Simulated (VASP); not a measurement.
All values below come from PBEsol GGA, VASP's PBE PAW potentials (set 64) (plane waves; VASP).

VASP ran on this input.

File POSCAR:
```
HgTe
1.0
  4.7024905899   0.0000000000   0.0000000000
  0.0000000000   4.7024905899   0.0000000000
  0.0000000000   0.0000000000   6.3206823887
Hg Te
2 2
Direct
  0.0000000000   0.0000000000   0.0000000000
  0.5000000000   0.5000000000   0.5000000000
  0.5000000000   0.0000000000   0.2500000000
  0.0000000000   0.5000000000   0.7500000000
```

**KPOINTS_OPT**
```
k-points along high-symmetry lines
15
Line-mode
Reciprocal
  0.000000   0.000000   0.000000 ! GAMMA
  0.500000   0.500000   0.000000 ! S

  0.000000   0.000000   0.000000 ! GAMMA
  0.000000   0.000000   0.500000 ! Z

  0.000000   0.000000   0.000000 ! GAMMA
  0.500000   0.000000   0.000000 ! X

  0.000000   0.000000   0.000000 ! GAMMA
  0.000000   0.500000   0.000000 ! Y

  0.000000   0.000000   0.000000 ! GAMMA
  0.500000   0.000000   0.500000 ! U

  0.000000   0.000000   0.000000 ! GAMMA
  0.000000   0.500000   0.500000 ! T

  0.500000   0.500000   0.000000 ! S
  0.500000   0.500000   0.500000 ! R

  0.000000   0.000000   0.500000 ! Z
  0.500000   0.500000   0.500000 ! R
```

### KPOINTS
```
Regular mesh
0
gamma
7 7 5
```

INCAR:
```
# general
SYSTEM  = HgTe
PREC    = Accurate
ENCUT   = 400
LREAL   = F
LASPH   = T

# electronic loop
EDIFF   = 1E-6
NELM    = 100
ALGO    = Normal
LMAXMIX = 6

# smearing
ISMEAR  = 1
SIGMA   = 0.1

# functional
GGA     = PS

# ions
ISIF    = 2

# output
LWAVE   = T
LCHARG  = F
LORBIT  = 11
```

POTCAR, in this order: Hg Te (PBE.64 set). Program: vasp_std.

The run wrote:

**OUTCAR**
```
 ion  position               nearest neighbor table
   1  0.000  0.000  0.000-   3 2.83   4 2.83   4 2.83   3 2.83
   2  0.500  0.500  0.500-   3 2.83   4 2.83   3 2.83   4 2.83
   3  0.500  0.000  0.250-   1 2.83   2 2.83   2 2.83   1 2.83
   4  0.000  0.500  0.750-   1 2.83   2 2.83   1 2.83   2 2.83
  LATTYP: Found a simple tetragonal cell.
 ALAT       =     4.7024905899
 C/A-ratio  =     1.3441137771
 Subroutine PRICEL returns following result:
  LATTYP: Found a body centered tetragonal cell.
 ALAT       =     4.7024905899
 C/A-ratio  =     1.3441137771
 Subroutine GETGRP returns: Found  8 space group operations
The static configuration has the point symmetry D_2d.
The dynamic configuration has the point symmetry D_2d.
 Subroutine INISYM returns: Found  8 space group operations
 Subroutine IBZKPT returns following result:
 Found     30 irreducible k-points:

 Following reciprocal coordinates:
            Coordinates               Weight
  0.000000  0.000000  0.000000      1.000000
  0.142857  0.000000  0.000000      4.000000
  0.285714  0.000000  0.000000      4.000000
  0.428571  0.000000  0.000000      4.000000
...
```

### OSZICAR
```
       N       E                     dE             d eps       ncg     rms          rms(c)
DAV:   1     0.203921363659E+03    0.20392E+03   -0.13744E+04  1320   0.114E+03
DAV:   2     0.146800553757E+01   -0.20245E+03   -0.19793E+03  1476   0.288E+02
DAV:   3    -0.905639902558E+01   -0.10524E+02   -0.10403E+02  1524   0.657E+01
DAV:   4    -0.919833727523E+01   -0.14194E+00   -0.14189E+00  1692   0.706E+00
DAV:   5    -0.919959126530E+01   -0.12540E-02   -0.12539E-02  1566   0.701E-01    0.104E+01
DAV:   6    -0.875638045135E+01    0.44321E+00   -0.12314E+00  1434   0.128E+01    0.808E+00
DAV:   7    -0.874593323378E+01    0.10447E-01   -0.38910E-01  1392   0.368E+00    0.294E+00
DAV:   8    -0.873986137453E+01    0.60719E-02   -0.47245E-02  1428   0.229E+00    0.853E-01
DAV:   9    -0.873974672639E+01    0.11465E-03   -0.44523E-03  1494   0.719E-01    0.265E-01
DAV:  10    -0.873965409590E+01    0.92630E-04   -0.48449E-04  1480   0.221E-01    0.524E-02
DAV:  11    -0.873966676441E+01   -0.12669E-04   -0.23874E-04  1424   0.132E-01    0.522E-02
DAV:  12    -0.873966141631E+01    0.53481E-05   -0.21739E-05  1452   0.450E-02    0.401E-02
DAV:  13    -0.873965895572E+01    0.24606E-05   -0.21805E-05  1410   0.347E-02    0.239E-02
DAV:  14    -0.873965925116E+01   -0.29544E-06   -0.26877E-06  1170   0.123E-02
   1 F= -.87396593E+01 E0= -.87397506E+01  d E =0.273921E-03
       N       E                     dE             ncg
       N       E                     dE             ncg
       N       E                     dE             ncg
       N       E                     dE             ncg
```

### OUTCAR
```
------------------------ aborting loop because EDIFF is reached ----------------------------------------
  FORCE on cell =-STRESS in cart. coord.  units (eV):
  Direction    XX          YY          ZZ          XY          YZ          ZX
  --------------------------------------------------------------------------------------
  Total       -0.6285230     -0.6285230     -0.0053475      0.0000000      0.0000000      0.0000000
  in kB       -7.2046336     -7.2046336     -0.0612976      0.0000000      0.0000000      0.0000000
  external PRESSURE =      -4.8235216 kB  Pullay stress =       0.0000000 kB
  volume of cell :      139.77
      direct lattice vectors                 reciprocal lattice vectors
     4.702490590  0.000000000  0.000000000     0.212653270  0.000000000  0.000000000
     0.000000000  4.702490590  0.000000000     0.000000000  0.212653270  0.000000000
     0.000000000  0.000000000  6.320682389     0.000000000  0.000000000  0.158210766
 POSITION                                       TOTAL-FORCE (eV/Angst)
 -----------------------------------------------------------------------------------
      0.00000      0.00000      0.00000        -0.000000      0.000000     -0.000000
      2.35125      2.35125      3.16034         0.000000     -0.000000      0.000000
      2.35125      0.00000      1.58017        -0.000000     -0.000000     -0.000000
      0.00000      2.35125      4.74051        -0.000000     -0.000000     -0.000000
 -----------------------------------------------------------------------------------
    total drift:                                0.000000      0.000000     -0.000000
  FREE ENERGIE OF THE ION-ELECTRON SYSTEM (eV)
  ---------------------------------------------------
  free  energy   TOTEN  =        -8.7396592512 eV

  energy  without entropy=       -8.7399331724  energy(sigma->0) =       -8.73975056

 total charge

# of ion       s       p       d       tot
------------------------------------------
    1        0.747   0.394   9.350  10.491
    2        0.747   0.394   9.350  10.491
    3        1.373   1.950   0.030   3.352
    4        1.373   1.950   0.030   3.352
--------------------------------------------------
tot          4.240   4.687  18.759  27.687
```
(Selected blocks of OUTCAR.)

The compound is HgTe in the zinc blende structure. This cell is a film held at an in-plane strain of +2 % and +2 %.
